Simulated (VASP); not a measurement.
A 63-atom supercell of InP (zinc blende) holds In vacancy in charge state +0. It is computed twice, with the total moment held at 1 and at 3 μB, each time as a single HSE06 energy at atomic positions relaxed with PBE. Level of theory: HSE06 screened hybrid, VASP's PBE PAW potentials (set 64) (plane waves; VASP 6.6.1). Settings: PREC = Normal, LREAL = Auto, ISYM = 0, EDIFF = 1E-5, 400 eV cut-off, 1×1×1 Γ-centred mesh, Gaussian smearing of 0.050 eV, potentials In P.

The supercell is sampled at Γ alone, which is coarse: total energies, pressure and levels can be off, energies of defects by several tenths of an eV.

Q: Which spin state lies lower, and by how much?

A: The state with 3 μB lies lower, by 0.21 eV.

The cell is a supercell with a defect, built from InP (zinc blende). The cell's shape comes from a PBE relaxation, and the atoms were not relaxed again with HSE06.
